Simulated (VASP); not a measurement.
# Mg16ClO15 (a cell with a defect) in VASP: single point with PBE

Aim: the single point of Mg16ClO15 (a cell with a defect) with PBE.

Program: VASP 6.6.1. These are calculated values, not measurements. Logs are shortened: lines on timing, memory, paths and dates and some standing lists are left out, and cuts for length are marked.

## Step 1: The cell of the first run

The cell holds a defect, 32 atoms: a = 7.304 Å, b = 7.304 Å, c = 7.304 Å, α = 109.47°, β = 109.47°, γ = 109.47°.

## Step 2: Single point, PBE

Contents of INCAR:

```
PREC = Accurate ; ENCUT = 520
EDIFF = 1E-6 ; ISMEAR = 0
SIGMA = 0.01 ; LREAL = Auto
LASPH = True ; NELM = 60
ALGO = Normal ; ISIF = 2
LWAVE = False ; LCHARG = True
GGA = PE ; LELF = True
LVHAR = True ; NELECT = 128.0
NBANDS = 86
```

Contents of KPOINTS:

```
regular mesh
0
Gamma
  2 2 2
```

Contents of POSCAR:

```
Mg16ClO15
1.0
   -4.2170000000      4.2170000000      4.2170000000
    4.2170000000     -4.2170000000      4.2170000000
    4.2170000000      4.2170000000     -4.2170000000
Mg Cl O
16 1 15
Direct
    0.0000000000      0.0000000000      0.0000000000
    0.2281400616      0.2281400616      0.5000000000
    0.5000000000      0.5000000000      0.0000000000
    0.7718599384      0.7718599384      0.5000000000
    0.2281400616      0.5000000000      0.2281400616
    0.5000000000      0.7718599384      0.7718599384
    0.7500000000      0.0000000000      0.2500000000
    0.0000000000      0.2500000000      0.7500000000
    0.5000000000      0.0000000000      0.5000000000
    0.7500000000      0.2500000000      0.0000000000
    0.0000000000      0.5000000000      0.5000000000
    0.2500000000      0.7500000000      0.0000000000
    0.7718599384      0.5000000000      0.7718599384
    0.0000000000      0.7500000000      0.2500000000
    0.2500000000      0.0000000000      0.7500000000
    0.5000000000      0.2281400616      0.2281400616
    0.5000000000      0.5000000000      0.5000000000
    0.7505150046      0.7505150046      0.0010300091
    0.0000000000      0.0000000000      0.5000000000
    0.2494849954      0.2494849954     -0.0010300091
    0.7505150046      0.0010300091      0.7505150046
   -0.0010300091      0.2494849954      0.2494849954
    0.2494849954      0.5000000000      0.7505150046
    0.5000000000      0.7505150046      0.2494849954
    0.0000000000      0.5000000000      0.0000000000
    0.2494849954      0.7505150046      0.5000000000
    0.5000000000      0.0000000000      0.0000000000
    0.7505150046      0.2494849954      0.5000000000
    0.2494849954     -0.0010300091      0.2494849954
    0.5000000000      0.2494849954      0.7505150046
    0.7505150046      0.5000000000      0.2494849954
    0.0010300091      0.7505150046      0.7505150046
```

Potentials or basis: VASP PAW PBE potentials, release 64 (Mg, Cl, O).

The run is started by

```bash
$ cat potpaw_PBE.64/Mg/POTCAR potpaw_PBE.64/Cl/POTCAR potpaw_PBE.64/O/POTCAR > POTCAR
$ mpirun -np 1 vasp_std > vasp.out
```

OUTCAR:

```text
PREC = Accurate
   ENCUT = 520
   EDIFF = 1E-6
   ISMEAR = 0
   LREAL = Auto
   LASPH = True
   NELM = 60
   ISIF = 2
   GGA = PE
   NELECT = 128.0

 ion  position               nearest neighbor table
   1  0.000  0.000  0.000-  18 2.11  20 2.11  21 2.11  22 2.11  29 2.11  32 2.11   7 2.98   8 2.98
                            10 2.98  12 2.98  14 2.98  15 2.98   2 2.99   5 2.99  16 2.99   4 2.99
   2  0.228  0.228  0.500-  19 1.92  22 2.12  29 2.12  23 2.12  30 2.12  17 2.29   8 2.85  15 2.85
                            14 2.85   7 2.85  11 2.99   3 2.99   9 2.99   1 2.99  16 3.24   6 3.24
   3  0.500  0.500  0.000-  23 2.11  24 2.11  30 2.11  31 2.11  18 2.11  20 2.11  10 2.98  12 2.98
                             7 2.98  14 2.98  15 2.98   8 2.98   4 2.99  16 2.99   5 2.99   2 2.99
   4  0.772  0.772  0.500-  19 1.92  21 2.12  32 2.12  31 2.12  24 2.12  17 2.29   7 2.85  14 2.85
                             8 2.85  15 2.85  11 2.99   1 2.99   9 2.99   3 2.99  13 3.24   6 3.24
   5  0.228  0.500  0.228-  25 1.92  20 2.12  22 2.12  24 2.12  26 2.12  17 2.29  14 2.85  12 2.85
                             8 2.85  10 2.85  11 2.99   9 2.99   3 2.99   1 2.99  16 3.24   6 3.24
   6  0.500  0.772  0.772-  27 1.92  18 2.12  21 2.12  26 2.12  23 2.12  17 2.29  15 2.85  12 2.85
                             7 2.85  10 2.85   3 2.99   1 2.99   9 2.99  11 2.99   4 3.24   5 3.24
   7  0.750  0.000  0.250-  28 2.10  24 2.10  22 2.10  18 2.10  27 2.11  19 2.11  16 2.85   4 2.85
                             6 2.85   2 2.85   9 2.98  10 2.98  14 2.98   1 2.98   8 2.98  11 2.98
   8  0.000  0.250  0.750-  28 2.10  23 2.10  21 2.10  20 2.10  25 2.11  19 2.11  13 2.85   2 2.85
                             5 2.85   4 2.85   1 2.98  15 2.98  10 2.98  11 2.98   7 2.98  12 2.98
   9  0.500  0.000  0.500-  24 2.11  26 2.11  28 2.11  30 2.11  29 2.11  21 2.11   7 2.98  10 2.98
[... 17 lines left out ...]
  19  0.000  0.000  0.500-   2 1.92   4 1.92   7 2.11   8 2.11  14 2.11  15 2.11
  20  0.249  0.249  0.999-   8 2.10  15 2.10   1 2.11   3 2.11   5 2.12  16 2.12
  21  0.751  0.001  0.751-   8 2.10  10 2.10   1 2.11   9 2.11   4 2.12   6 2.12
  22  0.999  0.249  0.249-   7 2.10  10 2.10   1 2.11  11 2.11   2 2.12   5 2.12
[... 8 lines left out ...]
  31  0.751  0.500  0.249-  10 2.10  14 2.10  11 2.11   3 2.11   4 2.12  16 2.12
  32  0.001  0.751  0.751-  15 2.10  12 2.10   1 2.11  11 2.11   4 2.12  13 2.12

  LATTYP: Found a body centered cubic cell.
 ALAT       =     8.4340000000

  Lattice vectors:

 A1 = (  -4.2170000000,   4.2170000000,   4.2170000000)
 A2 = (   4.2170000000,  -4.2170000000,   4.2170000000)
 A3 = (   4.2170000000,   4.2170000000,  -4.2170000000)

Analysis of symmetry for initial positions (statically):
=====================================================================
 Subroutine PRICEL returns:
 Original cell was already a primitive cell.

 Routine SETGRP: Setting up the symmetry group for a
 body centered cubic supercell.

 Subroutine GETGRP returns: Found 48 space group operations
 (whereof 12 operations were pure point group operations)
 out of a pool of 48 trial point group operations.

The static configuration has the point symmetry D_3d.
 The point group associated with its full space group is O_h .

Analysis of symmetry for dynamics (positions and initial velocities):
=====================================================================
 Subroutine PRICEL returns:
 Original cell was already a primitive cell.

 Routine SETGRP: Setting up the symmetry group for a
 body centered cubic supercell.

 Subroutine GETGRP returns: Found 48 space group operations
 (whereof 12 operations were pure point group operations)
 out of a pool of 48 trial point group operations.

The dynamic configuration has the point symmetry D_3d.
 The point group associated with its full space group is O_h .

 Subroutine INISYM returns: Found 48 space group operations
 (whereof 12 operations are pure point group operations),
 and found     1 'primitive' translations

----------------------------------------------------------------------------------------

                                     Primitive cell

  volume of cell :     299.9651

  direct lattice vectors                    reciprocal lattice vectors
    -4.217000000  4.217000000  4.217000000     0.000000000  0.118567702  0.118567702
     4.217000000 -4.217000000  4.217000000     0.118567702  0.000000000  0.118567702
     4.217000000  4.217000000 -4.217000000     0.118567702  0.118567702  0.000000000

  length of vectors
     7.304058256  7.304058256  7.304058256     0.167680052  0.167680052  0.167680052

  position of ions in fractional coordinates (direct lattice)
     0.000000000  0.000000000  0.000000000
     0.228140062  0.228140062  0.500000000
     0.500000000  0.500000000  0.000000000
     0.771859938  0.771859938  0.500000000
     0.228140062  0.500000000  0.228140062
     0.500000000  0.771859938  0.771859938
[... 24 lines left out ...]
     0.750515005  0.500000000  0.249484995
     0.001030009  0.750515005  0.750515005

  ion indices of the primitive-cell ions
   primitive index   ion index
                 1           1
                 2           2
                 3           3
                 4           4
                 5           5
                 6           6
[... 24 lines left out ...]
                31          31
                32          32

----------------------------------------------------------------------------------------

 KPOINTS: regular mesh

Automatic generation of k-mesh.
 Grid dimensions read from file:
 generate k-points for:    2    2    2

 Generating k-lattice:

  Cartesian coordinates                     Fractional coordinates (reciprocal lattice)
     0.000000000  0.059283851  0.059283851     0.500000000  0.000000000  0.000000000
     0.059283851  0.000000000  0.059283851     0.000000000  0.500000000  0.000000000
     0.059283851  0.059283851  0.000000000     0.000000000  0.000000000  0.500000000

  Length of vectors
     0.083840026  0.083840026  0.083840026

  Shift w.r.t. Gamma in fractional coordinates (k-lattice)
     0.000000000  0.000000000  0.000000000

 Subroutine IBZKPT returns following result:
 ===========================================

 Found      3 irreducible k-points:

 Following reciprocal coordinates:
            Coordinates               Weight
  0.000000  0.000000  0.000000      1.000000
  0.500000  0.000000  0.000000      6.000000
  0.500000  0.500000  0.500000      1.000000
   k-points           NKPTS =      3   k-points in BZ     NKDIM =      3   number of bands    NBANDS=     86
   number of dos      NEDOS =    301   number of ions     NIONS =     32
   total plane-waves  NPLWV = 157464
   dimension x,y,z NGX =    54 NGY =   54 NGZ =   54
   dimension x,y,z NGXF=   108 NGYF=  108 NGZF=  108
   ions per type =              16   1  15
   NGX,Y,Z   is equivalent  to a cutoff of  12.29, 12.29, 12.29 a.u.
   NGXF,Y,Z  is equivalent  to a cutoff of  24.58, 24.58, 24.58 a.u.
 SYSTEM =  unknown system
   PREC   = accura    normal or accurate (medium, high low for compatibility)
   ISTART =      0    job   : 0-new  1-cont  2-samecut
   ICHARG =      2    charge: 1-file 2-atom 10-const
   ISPIN  =      1    spin polarized calculation?
   LNONCOLLINEAR =      F non collinear calculations
   LSORBIT =      F    spin-orbit coupling
   LASPH  =      T    aspherical Exc in radial PAW
   ENCUT  =  520.0 eV  38.22 Ry    6.18 a.u.  13.58 13.58 13.58*2*pi/ulx,y,z
   NELM   =     60;   NELMIN=  2; NELMDL= -5     # of ELM steps
   EDIFF  = 0.1E-05   stopping-criterion for ELM
   LREAL  =      T    real-space projection
   EDIFFG = 0.1E-04   stopping-criterion for IOM
   NSW    =      0    number of steps for IOM
   IBRION =     -1    ionic relax: 0-MD 1-quasi-New 2-CG
   NFREE  =      0    steps in history (QN), initial steepest desc. (CG)
   ISIF   =      2    stress and relaxation
   ISYM   =      2    0-nonsym 1-usesym 2-fastsym
   POTIM  = 0.5000    time-step for ionic-motion
   TEBEG  =    0.0;   TEEND  =   0.0 temperature during run
   PSTRESS=    0.0 pullay stress
   NELECT =     128.0000    total number of electrons
   NUPDOWN=      -1.0000    fix difference up-down
   EMIN   =  10.00;   EMAX   =-10.00  energy-range for DOS
   EFERMI =   0.00;   METHOD = LEGACY
   ISMEAR =     0;   SIGMA  =   0.01  broadening in eV -4-tet -1-fermi 0-gaus
   EFERMI_NEDOS =   21; number of points for ismear=-14 and -15
   IALGO  =     38    algorithm
   IMIX   =      4    mixing-type and parameters
     AMIX     =   0.40;   BMIX     =  1.00
     AMIX_MAG =   1.60;   BMIX_MAG =  1.00
  volume/ion in A,a.u.               =       9.37        63.26
  Fermi-wavevector in a.u.,A,eV,Ry     =   1.232503  2.329092 20.668107  1.519063
  Thomas-Fermi vector in A             =   2.367270
   LORBIT       =      0    0 simple, 1 ext, 2 COOP (PROOUT), +10 PAW based schemes
   GGA     = PE    functional components
   LHFCALC =     F    Hartree Fock is set to
   AEXX    =    0.0000 exact exchange contribution
   IVDW    =     0    specifies the selected vdW correction
   LEPSILON=     F    determine dielectric tensor
   LRPA    =     F    only Hartree local field effects (RPA)
 non-spin polarized calculation
 Gauss-broadening in eV      SIGMA  =   0.01
  energy-cutoff  :      520.00
  volume of cell :      299.97
 maximum number of plane-waves:      8128
   NGX = 27   NGY = 27   NGZ = 27

 number of electron     128.0000044 magnetization

 Free energy of the ion-electron system (eV)
  ---------------------------------------------------
  ext. energy  EPLUGINS =         0.00000000
  ---------------------------------------------------
  free energy    TOTEN  =      -188.36568580 eV

  energy without entropy =     -188.36568580  energy(sigma->0) =     -188.36568580

 E-fermi :   3.6351     XC(G=0): -11.1213

 val. band max:        3.5706613658   @ k =   0.0000   0.0000   0.0000
 cond. band min:       8.4794858946   @ k =   0.0000   0.0000   0.0000
 fundamental gap:      4.9088245288
 Fermi energy:         3.6351056904

 k-point     1 :       0.0000    0.0000    0.0000
  band No.  band energies     occupation
      1     -13.8214      2.00000
      2     -13.0130      2.00000
      3     -13.0130      2.00000
      4     -12.8471      2.00000
      5     -12.3491      2.00000
      6     -12.3491      2.00000
[... 226 lines left out ...]
     75      12.8654      0.00000
     76      12.8654      0.00000
 [bands above 76 left out]

------------------------ aborting loop because EDIFF is reached ----------------------------------------

  FORCE on cell =-STRESS in cart. coord.  units (eV):
  Direction    XX          YY          ZZ          XY          YZ          ZX
  --------------------------------------------------------------------------------------
  -------------------------------------------------------------------------------------
  Total       12.3560240     12.3560240     12.3560240      0.0000000      0.0000000      0.0000000
  in kB       65.9961394     65.9961394     65.9961394      0.0000000      0.0000000      0.0000000
  external PRESSURE =      65.9961394 kB  Pullay stress =       0.0000000 kB

 VOLUME and BASIS-vectors are now :
 -----------------------------------------------------------------------------
  energy-cutoff  :      520.00
  volume of cell :      299.97
      direct lattice vectors                 reciprocal lattice vectors
    -4.217000000  4.217000000  4.217000000     0.000000000  0.118567702  0.118567702
     4.217000000 -4.217000000  4.217000000     0.118567702  0.000000000  0.118567702
     4.217000000  4.217000000 -4.217000000     0.118567702  0.118567702  0.000000000

 POSITION                                       TOTAL-FORCE (eV/Angst)
 -----------------------------------------------------------------------------------
      0.00000      0.00000      0.00000         0.000000     -0.000000      0.000000
      2.10850      2.10850     -0.18437         0.000000     -0.000000     -0.014423
      0.00000      0.00000      4.21700         0.000000     -0.000000      0.000000
      2.10850      2.10850      4.40137         0.000000     -0.000000      0.014423
      2.10850     -0.18437      2.10850         0.000000     -0.014423      0.000000
      4.40137      2.10850      2.10850         0.014423     -0.000000      0.000000
[... 24 lines left out ...]
     -0.00434      2.10850      4.22134         0.001194     -0.000000     -0.001194
      6.32550      0.00434      0.00434         0.000000     -0.001194     -0.001194
 -----------------------------------------------------------------------------------
    total drift:                                0.000000      0.000000     -0.000000

  FREE ENERGIE OF THE ION-ELECTRON SYSTEM (eV)
  ---------------------------------------------------
  free  energy   TOTEN  =      -188.3656857984 eV

  energy  without entropy=     -188.3656857984  energy(sigma->0) =     -188.36568580
```

Run time: 3 min. Hardware: 1 thread of Intel Xeon Platinum 8259CL at 2.50GHz (Skylake/Cascade Lake), shared host; peak memory 0.4 GiB.

What came out:

| Quantity | Value |
| --- | --- |
| Free energy | -188.3657 eV |
| Largest force | 0.014 eV/Å |

Forces in eV/Å, atoms in the order of the input:
```
Mg   0.000  0.000  0.000
Mg   0.000  0.000 -0.014
Mg   0.000  0.000  0.000
Mg   0.000  0.000  0.014
Mg   0.000 -0.014  0.000
Mg   0.014  0.000  0.000
Mg   0.000  0.000  0.000
Mg   0.000  0.000  0.000
Mg   0.000  0.000  0.000
Mg   0.000  0.000  0.000
Mg   0.000  0.000  0.000
Mg   0.000  0.000  0.000
Mg   0.000  0.014  0.000
Mg   0.000  0.000  0.000
Mg   0.000  0.000  0.000
Mg  -0.014  0.000  0.000
Cl   0.000  0.000  0.000
O   -0.001 -0.001  0.000
O    0.000  0.000  0.000
O    0.001  0.001  0.000
O   -0.001  0.000 -0.001
O    0.000  0.001  0.001
O   -0.001  0.000  0.001
O    0.000  0.001 -0.001
O    0.000  0.000  0.000
O   -0.001  0.001  0.000
O    0.000  0.000  0.000
O    0.001 -0.001  0.000
O    0.001  0.000  0.001
O    0.000 -0.001  0.001
O    0.001  0.000 -0.001
O    0.000 -0.001 -0.001
```

Caveat: the k points lie up to 0.53 Å⁻¹ apart; the cell carries a net charge on a neutralising background, which shifts energy and pressure; the cell is charged against a uniform background, so pressure and absolute levels hang on convention.
